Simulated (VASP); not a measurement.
```
CELL_PARAMETERS angstrom
      4.87494     0.00000     0.00000
     -2.43747     4.22182     0.00000
      0.00000     0.00000     3.89507
ATOMIC_POSITIONS crystal
  Ca 0.00000 0.00000 0.00000
  Ni 0.50000 0.00000 0.50000
  Ni 0.50000 0.50000 0.50000
  Ni 0.00000 0.50000 0.50000
  Ni 0.33333 0.66667 0.00000
  Ni 0.66667 0.33333 0.00000
```

Level of theory: PBEsol GGA, VASP's PBE PAW potentials (set 64) (plane waves; VASP). Run with 300 eV cut-off, 5×5×6 Γ-centred mesh, Fermi-Dirac smearing of 0.10 eV, potentials Ca_sv Ni.

At this cut-off the stress carries a Pulay error, which pulls relaxed volumes low. The run has a spin-polarised start.

Task: The ions, cell shape and volume are relaxed. Predict the relaxed structure.

Result: 
```
CELL_PARAMETERS angstrom
      4.85085     0.00000     0.00000
     -2.42542     4.20096     0.00000
      0.00000     0.00000     3.86952
ATOMIC_POSITIONS crystal
  Ca 0.00000 0.00000 0.00000
  Ni 0.50000 0.00000 0.50000
  Ni 0.50000 0.50000 0.50000
  Ni 0.00000 0.50000 0.50000
  Ni 0.33333 0.66667 0.00000
  Ni 0.66667 0.33333 0.00000
```
Space group P6/mmm (191), at a tolerance of 0.03 Å. The cell ends with 1.50 μB, on the sites -0.02 0.33 0.33 0.33 0.29 0.29 μB.

Task: How do energy and volume change from the first to the last step?

Result: The energy (σ→0) changes by -1.6 meV/atom and the volume by -1.6 %, in 3 ionic steps.

The structure comes from a computed database's CaNi5 entry (P6/mmm); how it stands against other phases isn't given here. This run relaxes it. Symmetry was kept, so distortions that lower it aren't found. The run is one of a series of settings (EDIFFG = -0.01, IBRION = 2, ISIF = 3, NSW = 50 against the base run), some of them coarse on purpose.
